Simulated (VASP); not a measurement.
Output of a VASP run:

OSZICAR:
```
...
DAV:   6    -0.183267942552E+02    0.35381E+01   -0.17530E+01  1016   0.328E+01    0.346E+01
DAV:   7    -0.181955470989E+02    0.13125E+00   -0.13189E+00  1052   0.885E+00    0.256E+01
DAV:   8    -0.181924186270E+02    0.31285E-02   -0.25084E-01  1028   0.501E+00    0.923E+00
DAV:   9    -0.181814224732E+02    0.10996E-01   -0.45600E-02  1092   0.184E+00    0.678E-01
DAV:  10    -0.181815226886E+02   -0.10022E-03   -0.66327E-04  1052   0.255E-01    0.611E-01
DAV:  11    -0.181817126101E+02   -0.18992E-03   -0.11282E-03   956   0.376E-01    0.111E-01
DAV:  12    -0.181816919915E+02    0.20619E-04   -0.11384E-04   984   0.106E-01    0.137E-01
DAV:  13    -0.181816914733E+02    0.51813E-06   -0.39534E-06  1028   0.214E-02
   1 F= -.14701044E+02 E0= -.14701033E+02  d E =-.147010E+02
       N       E                     dE             d eps       ncg     rms          rms(c)
DAV:   1    -0.190624641098E+02   -0.88077E+00   -0.32872E+01  1096   0.517E+01    0.163E+01
DAV:   2    -0.178727408220E+02    0.11897E+01   -0.21250E+00   988   0.145E+01    0.656E+00
DAV:   3    -0.176019313735E+02    0.27081E+00   -0.12579E+00  1280   0.847E+00    0.600E+00
DAV:   4    -0.176128693943E+02   -0.10938E-01   -0.88245E-02  1240   0.239E+00    0.399E+00
DAV:   5    -0.176511649434E+02   -0.38296E-01   -0.50871E-02  1364   0.125E+00    0.427E-01
DAV:   6    -0.176520267835E+02   -0.86184E-03   -0.42451E-03  1156   0.536E-01    0.323E-01
DAV:   7    -0.176532121705E+02   -0.11854E-02   -0.15660E-03  1408   0.284E-01    0.175E-02
DAV:   8    -0.176532145506E+02   -0.23801E-05   -0.28583E-05   912   0.474E-02    0.203E-02
DAV:   9    -0.176532178493E+02   -0.32986E-05   -0.29918E-06  1152   0.151E-02    0.515E-03
DAV:  10    -0.176532177135E+02    0.13577E-06   -0.18626E-07   520   0.470E-03
   2 F= -.14595795E+02 E0= -.14595674E+02  d E =0.105249E+00
       N       E                     dE             d eps       ncg     rms          rms(c)
DAV:   1    -0.186795776954E+02   -0.10264E+01   -0.13687E+01  1180   0.326E+01    0.102E+01
DAV:   2    -0.181402259393E+02    0.53935E+00   -0.12077E+00  1116   0.103E+01    0.475E+00
DAV:   3    -0.180364272758E+02    0.10380E+00   -0.84742E-01  1292   0.598E+00    0.445E+00
DAV:   4    -0.180453272964E+02   -0.89000E-02   -0.25769E-02  1068   0.143E+00    0.311E+00
DAV:   5    -0.180694187467E+02   -0.24091E-01   -0.29937E-02  1316   0.128E+00    0.365E-01
DAV:   6    -0.180696108427E+02   -0.19210E-03   -0.16209E-03  1256   0.342E-01    0.203E-01
DAV:   7    -0.180700884236E+02   -0.47758E-03   -0.59922E-04  1272   0.208E-01    0.149E-02
DAV:   8    -0.180700962987E+02   -0.78751E-05   -0.76953E-05  1064   0.499E-02    0.100E-02
DAV:   9    -0.180700955486E+02    0.75002E-06   -0.36448E-06  1008   0.212E-02
   3 F= -.14741721E+02 E0= -.14741630E+02  d E =-.406768E-01
       N       E                     dE             d eps       ncg     rms          rms(c)
DAV:   1    -0.180668000805E+02    0.32962E-02   -0.20336E-03  1144   0.398E-01    0.119E-01
DAV:   2    -0.180667235779E+02    0.76503E-04   -0.15941E-04  1064   0.123E-01    0.500E-02
DAV:   3    -0.180667083051E+02    0.15273E-04   -0.10228E-04  1324   0.686E-02    0.519E-02
DAV:   4    -0.180667096909E+02   -0.13858E-05   -0.65928E-06  1124   0.208E-02    0.341E-02
DAV:   5    -0.180667143564E+02   -0.46654E-05   -0.39997E-06  1228   0.132E-02    0.404E-03
DAV:   6    -0.180667143951E+02   -0.38716E-07   -0.46625E-07   444   0.612E-03
   4 F= -.14741749E+02 E0= -.14741655E+02  d E =-.407047E-01
```

OUTCAR:
```
------------------------ aborting loop because EDIFF is reached ----------------------------------------
  FORCE on cell =-STRESS in cart. coord.  units (eV):
  Direction    XX          YY          ZZ          XY          YZ          ZX
  --------------------------------------------------------------------------------------
  Total        3.3198589      3.3198589      3.3198589      0.0000000     -0.0000000      0.0000000
  in kB      199.6928294    199.6928294    199.6928294      0.0000000     -0.0000000      0.0000000
  external PRESSURE =      -0.3071706 kB  Pullay stress =     200.0000000 kB
  volume of cell :       26.64
      direct lattice vectors                 reciprocal lattice vectors
     0.000000000  2.370350573  2.370350573    -0.210939262  0.210939262  0.210939262
     2.370350573  0.000000000  2.370350573     0.210939262 -0.210939262  0.210939262
     2.370350573  2.370350573 -0.000000000     0.210939262  0.210939262 -0.210939262
 POSITION                                       TOTAL-FORCE (eV/Angst)
 -----------------------------------------------------------------------------------
      4.74070      4.74070      4.74070         0.000000      0.000000      0.000000
      2.37035      2.37035      2.37035        -0.000000     -0.000000     -0.000000
 -----------------------------------------------------------------------------------
    total drift:                                0.000000      0.000000      0.000000
  FREE ENERGIE OF THE ION-ELECTRON SYSTEM (eV)
  ---------------------------------------------------
  free  energy   TOTEN  =       -18.0667143951 eV

  energy  without entropy=      -18.0665275939  energy(sigma->0) =      -18.06662099
  enthalpy is  TOTEN    =       -14.7417487923 eV   P V=        3.3249656028

 reached required accuracy - stopping structural energy minimisation
```
(Selected blocks of OUTCAR.)

**POSCAR**
```
YN
1
    0.0000000000     2.4067826457     2.4067826457
    2.4067826457     0.0000000000     2.4067826457
    2.4067826457     2.4067826457     0.0000000000
Y N
1 1
Direct
  0.0000000000   0.0000000000   0.0000000000
  0.5000000000   0.5000000000   0.5000000000
```

Q: Write an INCAR and KPOINTS that could have produced this output.

A: Several could match; the one computed here: the input of the run itself, PBE GGA, plane waves, VASP's PBE PAW potentials (set 64).

**INCAR**
```
ALGO  =  Normal
EDIFF  =  1E-6
EDIFFG  =  -0.02
ENCUT  =  620
GGA  =  PE
IBRION  =  2
ISIF  =  3
ISMEAR  =  0
LASPH  =  T
LCHARG  =  F
LMAXMIX  =  4
LREAL  =  F
LWAVE  =  F
NELM  =  100
NSW  =  40
PREC  =  Accurate
PSTRESS  =  200
SIGMA  =  0.05
SYSTEM  =  YN
```

File KPOINTS:
```
Automatic
0
Gamma
 9 9 9
0 0 0
```

POTCAR, in this order: Y_sv N (PBE.64 set). Program: vasp_std.

Energy and stress use the plane-wave basis of the starting cell.

The compound is YN in the rock salt structure. This run relaxes it under an external pressure of 20 GPa. Symmetry was kept, so distortions that lower it aren't found.
